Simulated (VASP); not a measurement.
# KAg3 (Pm-3m) in VASP: further runs, part 2 of 2

VASP 6.6.1. Earlier steps stand in the parts before.

### 3 Single point, PBEsol

This run uses another cell than the first one, of 21.09 Å³/atom.

INCAR

```
SYSTEM = KAg3
ALGO = Normal
EDIFF = 1E-6
ENCUT = 500
GGA = PS
GGA_COMPAT = .False.
ISIF = 2
ISMEAR = 0
LASPH = .True.
LCHARG = .False.
LREAL = .False.
LWAVE = .False.
NBANDS = 29
NELM = 120
PREC = Accurate
SIGMA = 0.1
```

KPOINTS

```
k-points
0
Gamma
  5 5 5
  0 0 0
```

POSCAR

```
KAg3
1.0
    4.3856368424      0.0000000000      0.0000000000
    0.0000000000      4.3856368424      0.0000000000
    0.0000000000      0.0000000000      4.3856368424
K Ag
1 3
Direct
    0.0000000000      0.0000000000      0.0000000000
    0.0000000000      0.5000000000      0.5000000000
    0.5000000000      0.0000000000      0.5000000000
    0.5000000000      0.5000000000      0.0000000000
```

Potentials or basis: VASP PAW PBE potentials, release 64 (K_sv, Ag).

Command:

```sh
> cat potpaw_PBE.64/K_sv/POTCAR potpaw_PBE.64/Ag/POTCAR > POTCAR
> mpirun -np 1 vasp_std > vasp.out
```

OUTCAR:

```text
SYSTEM = KAg3
   EDIFF = 1E-6
   ENCUT = 500
   GGA = PS
   ISIF = 2
   ISMEAR = 0
   LASPH = .True.
   LREAL = .False.
   NELM = 120
   PREC = Accurate

 ion  position               nearest neighbor table
   1  0.000  0.000  0.000-   2 3.10   3 3.10   4 3.10   2 3.10   3 3.10   2 3.10   4 3.10   2 3.10
                             3 3.10   4 3.10   3 3.10   4 3.10
   2  0.000  0.500  0.500-   1 3.10   3 3.10   4 3.10   1 3.10   4 3.10   1 3.10   3 3.10   1 3.10
                             3 3.10   4 3.10   4 3.10   3 3.10
   3  0.500  0.000  0.500-   1 3.10   2 3.10   4 3.10   1 3.10   4 3.10   2 3.10   4 3.10   4 3.10
                             1 3.10   2 3.10   1 3.10   2 3.10
   4  0.500  0.500  0.000-   1 3.10   2 3.10   3 3.10   2 3.10   3 3.10   1 3.10   3 3.10   3 3.10
                             1 3.10   2 3.10   2 3.10   1 3.10

  LATTYP: Found a simple cubic cell.
 ALAT       =     4.3856368424

  Lattice vectors:

 A1 = (   4.3856368424,   0.0000000000,   0.0000000000)
 A2 = (   0.0000000000,   4.3856368424,   0.0000000000)
 A3 = (   0.0000000000,   0.0000000000,   4.3856368424)

Analysis of symmetry for initial positions (statically):
=====================================================================
 Subroutine PRICEL returns:
 Original cell was already a primitive cell.

 Routine SETGRP: Setting up the symmetry group for a
 simple cubic supercell.

 Subroutine GETGRP returns: Found 48 space group operations
 (whereof 48 operations were pure point group operations)
 out of a pool of 48 trial point group operations.

The static configuration has the point symmetry O_h .

Analysis of symmetry for dynamics (positions and initial velocities):
=====================================================================
 Subroutine PRICEL returns:
 Original cell was already a primitive cell.

 Routine SETGRP: Setting up the symmetry group for a
 simple cubic supercell.

 Subroutine GETGRP returns: Found 48 space group operations
 (whereof 48 operations were pure point group operations)
[... 112 lines left out ...]
  volume/ion in A,a.u.               =      21.09       142.31
  Fermi-wavevector in a.u.,A,eV,Ry     =   1.297553  2.452021 22.907381  1.683645
  Thomas-Fermi vector in A             =   2.428939
   LORBIT       =      0    0 simple, 1 ext, 2 COOP (PROOUT), +10 PAW based schemes
   GGA     = PS    functional components
   LHFCALC =     F    Hartree Fock is set to
   AEXX    =    0.0000 exact exchange contribution
   IVDW    =     0    specifies the selected vdW correction
   LEPSILON=     F    determine dielectric tensor
   LRPA    =     F    only Hartree local field effects (RPA)
 non-spin polarized calculation
 Gauss-broadening in eV      SIGMA  =   0.10
  energy-cutoff  :      500.00
  volume of cell :       84.35
 maximum number of plane-waves:      2164
 NGX is ok and might be reduce to    32
   NGX = 15   NGY = 15   NGZ = 15

 number of electron      42.0000029 magnetization

 Free energy of the ion-electron system (eV)
  ---------------------------------------------------
  ext. energy  EPLUGINS =         0.00000000
  ---------------------------------------------------
  free energy    TOTEN  =        -9.67044631 eV

  energy without entropy =       -9.66555958  energy(sigma->0) =       -9.66800295

 E-fermi :   5.3197     XC(G=0): -10.8605

 val. band max:        5.2148660262   @ k =   0.4000   0.4000   0.2000
 cond. band min:       5.4064490551   @ k =   0.2000   0.0000   0.0000
 fundamental gap:      0.1915830289
 Fermi energy:         5.3196771205

 k-point     1 :       0.0000    0.0000    0.0000
  band No.  band energies     occupation
      1     -24.6575      2.00000
      2      -8.3402      2.00000
      3      -8.3402      2.00000
      4      -8.3402      2.00000
      5      -0.8330      2.00000
      6      -0.0901      2.00000
[... 309 lines left out ...]
     28      13.6197      0.00000
     29      13.9015      0.00000

------------------------ aborting loop because EDIFF is reached ----------------------------------------

  FORCE on cell =-STRESS in cart. coord.  units (eV):
  Direction    XX          YY          ZZ          XY          YZ          ZX
  --------------------------------------------------------------------------------------
  -------------------------------------------------------------------------------------
  Total        0.0511105      0.0511105      0.0511105     -0.0000000     -0.0000000      0.0000000
  in kB        0.9707837      0.9707837      0.9707837     -0.0000000     -0.0000000      0.0000000
  external PRESSURE =       0.9707837 kB  Pullay stress =       0.0000000 kB

 VOLUME and BASIS-vectors are now :
 -----------------------------------------------------------------------------
  energy-cutoff  :      500.00
  volume of cell :       84.35
      direct lattice vectors                 reciprocal lattice vectors
     4.385636842  0.000000000  0.000000000     0.228017056  0.000000000  0.000000000
     0.000000000  4.385636842  0.000000000     0.000000000  0.228017056  0.000000000
     0.000000000  0.000000000  4.385636842     0.000000000  0.000000000  0.228017056

 POSITION                                       TOTAL-FORCE (eV/Angst)
 -----------------------------------------------------------------------------------
      0.00000      0.00000      0.00000         0.000000      0.000000      0.000000
      0.00000      2.19282      2.19282         0.000000      0.000000      0.000000
      2.19282      0.00000      2.19282         0.000000      0.000000      0.000000
      2.19282      2.19282      0.00000         0.000000      0.000000      0.000000
 -----------------------------------------------------------------------------------
    total drift:                                0.000000     -0.000000     -0.000000

  FREE ENERGIE OF THE ION-ELECTRON SYSTEM (eV)
  ---------------------------------------------------
  free  energy   TOTEN  =        -9.6704463132 eV

  energy  without entropy=       -9.6655595812  energy(sigma->0) =       -9.66800295
```

OSZICAR:

```text
N       E                     dE             d eps       ncg     rms          rms(c)
DAV:   1     0.274413398898E+03    0.27441E+03   -0.20786E+04   580   0.137E+03
DAV:   2    -0.140541672278E+01   -0.27582E+03   -0.26320E+03   610   0.331E+02
DAV:   3    -0.102378265318E+02   -0.88324E+01   -0.87614E+01   691   0.584E+01
DAV:   4    -0.106257956097E+02   -0.38797E+00   -0.38744E+00   842   0.850E+00
DAV:   5    -0.106308989525E+02   -0.51033E-02   -0.51032E-02   687   0.106E+00    0.128E+01
DAV:   6    -0.969557059661E+01    0.93533E+00   -0.42823E+00   668   0.144E+01    0.613E+00
DAV:   7    -0.967950544174E+01    0.16065E-01   -0.85037E-02   676   0.193E+00    0.352E+00
DAV:   8    -0.967061492708E+01    0.88905E-02   -0.87386E-03   802   0.510E-01    0.245E-01
DAV:   9    -0.967045225241E+01    0.16267E-03   -0.11154E-03   709   0.255E-01    0.678E-02
DAV:  10    -0.967044253716E+01    0.97152E-05   -0.15238E-04   776   0.697E-02    0.153E-02
DAV:  11    -0.967044541122E+01   -0.28741E-05   -0.74505E-06   721   0.135E-02    0.500E-03
DAV:  12    -0.967044631318E+01   -0.90196E-06   -0.44261E-07   420   0.462E-03
   1 F= -.96704463E+01 E0= -.96680029E+01  d E =-.488673E-02
```

stdout:

```text
POSCAR found type information on POSCAR K Ag
 POSCAR found :  2 types and       4 ions
 scaLAPACK will be used
 -----------------------------------------------------------------------------
|                                                                             |
|                                                                             |
|     You enforced a specific xc type in the INCAR file but a different       |
|     I HOPE YOU KNOW WHAT YOU ARE DOING!                                     |
|                                                                             |
 -----------------------------------------------------------------------------

 LDA part: xc-table for (Slater+PW92), standard interpolation
 POSCAR, INCAR and KPOINTS ok, starting setup
 FFT: planning ... GRIDC
 FFT: planning ... GRID_SOFT
 FFT: planning ... GRID
 WAVECAR not read
 entering main loop
```

Wall time 19 s (1 thread of AMD EPYC 7R43 (Zen 3), shared host); peak memory 0.14 GiB.

Results:

```yaml
Free_energy: -9.6704 eV
Pressure: 0.1 GPa
Band_gap_on_the_k_mesh: zero (bands 21 and 22 overlap by 2.67 eV)
```

Levels at points of the mesh, in eV from the Fermi level:
| k point | band 18 | band 19 | band 20 | band 21 | band 22 | band 23 |
| --- | --- | --- | --- | --- | --- | --- |
| (0.00, 0.00, 0.00) | -3.25 | -3.25 | -3.25 | 2.35 | 2.35 | 2.35 |

Caveat: the PAW data sets were made with another functional, which shifts forces and pressure a little.

### 4 Single point, PBEsol

This run uses another cell than the first one, of 21.51 Å³/atom.

INCAR, as its differences from that of step 3:

```diff
@@ -9,4 +9,6 @@
 LASPH = .True.
-LCHARG = .False.
+LCHARG = .True.
+LELF = .True.
 LREAL = .False.
+LVHAR = .True.
 LWAVE = .False.
```

KPOINTS is that of step 3.

POSCAR

```
KAg3
1.0
    4.4146816414      0.0000000000      0.0000000000
    0.0000000000      4.4146816414      0.0000000000
    0.0000000000      0.0000000000      4.4146816414
K Ag
1 3
Direct
    0.0000000000      0.0000000000      0.0000000000
    0.0000000000      0.5000000000      0.5000000000
    0.5000000000      0.0000000000      0.5000000000
    0.5000000000      0.5000000000      0.0000000000
```

Potentials or basis: VASP PAW PBE potentials, release 64 (K_sv, Ag).

Command:

```sh
> cat potpaw_PBE.64/K_sv/POTCAR potpaw_PBE.64/Ag/POTCAR > POTCAR
> mpirun -np 1 vasp_std > vasp.out
```

OUTCAR:

```text
SYSTEM = KAg3
   EDIFF = 1E-6
   ENCUT = 500
   GGA = PS
   ISIF = 2
   ISMEAR = 0
   LASPH = .True.
   LREAL = .False.
   NELM = 120
   PREC = Accurate

 ion  position               nearest neighbor table
   1  0.000  0.000  0.000-   2 3.12   3 3.12   4 3.12   2 3.12   3 3.12   2 3.12   4 3.12   2 3.12
                             3 3.12   4 3.12   3 3.12   4 3.12
   2  0.000  0.500  0.500-   1 3.12   3 3.12   4 3.12   1 3.12   4 3.12   1 3.12   3 3.12   1 3.12
                             3 3.12   4 3.12   4 3.12   3 3.12
[... 509 lines left out ...]
  -------------------------------------------------------------------------------------
  Total       -0.4100336     -0.4100336     -0.4100336      0.0000000     -0.0000000      0.0000000
  in kB       -7.6354019     -7.6354019     -7.6354019      0.0000000     -0.0000000      0.0000000
  external PRESSURE =      -7.6354019 kB  Pullay stress =       0.0000000 kB

 VOLUME and BASIS-vectors are now :
 -----------------------------------------------------------------------------
  energy-cutoff  :      500.00
  volume of cell :       86.04
      direct lattice vectors                 reciprocal lattice vectors
     4.414681641  0.000000000  0.000000000     0.226516900  0.000000000  0.000000000
     0.000000000  4.414681641  0.000000000     0.000000000  0.226516900  0.000000000
     0.000000000  0.000000000  4.414681641     0.000000000  0.000000000  0.226516900

 POSITION                                       TOTAL-FORCE (eV/Angst)
 -----------------------------------------------------------------------------------
      0.00000      0.00000      0.00000         0.000000      0.000000      0.000000
      0.00000      2.20734      2.20734         0.000000      0.000000      0.000000
      2.20734      0.00000      2.20734         0.000000      0.000000      0.000000
      2.20734      2.20734      0.00000         0.000000      0.000000      0.000000
 -----------------------------------------------------------------------------------
    total drift:                                0.000000     -0.000000     -0.000000

  FREE ENERGIE OF THE ION-ELECTRON SYSTEM (eV)
  ---------------------------------------------------
  free  energy   TOTEN  =        -9.6672230752 eV

  energy  without entropy=       -9.6631043005  energy(sigma->0) =       -9.66516369
```

It took 22 s on 1 thread of AMD EPYC 7R43 (Zen 3), shared host; peak memory 0.15 GiB.

Results:

```
Free energy            : -9.6672 eV
Pressure               : -0.8 GPa
Band gap on the k mesh : zero (bands 21 and 22 overlap by 2.69 eV)
```

Caveat: the PAW data sets were made with another functional, which shifts forces and pressure a little.

### 5 Overview

| cell | gap on the mesh (eV) | pressure (GPa) |
| --- | --- | --- |
| a = 4.356 Å, 4 atoms | none | 1.1 |
| a = 4.386 Å, 4 atoms | none | 0.1 |
| a = 4.415 Å, 4 atoms | none | -0.8 |

Alike in all rows: task single point; level PBEsol; potentials or basis VASP PAW PBE potentials, release 64 (K_sv, Ag); no spin polarisation; k mesh 5 × 5 × 5; cutoff (eV) 500; smearing gaussian 0.1 eV.

Caveats: the PAW data sets were made with another functional, which shifts forces and pressure a little.

Absolute energies hang on the potentials; compare differences alone.
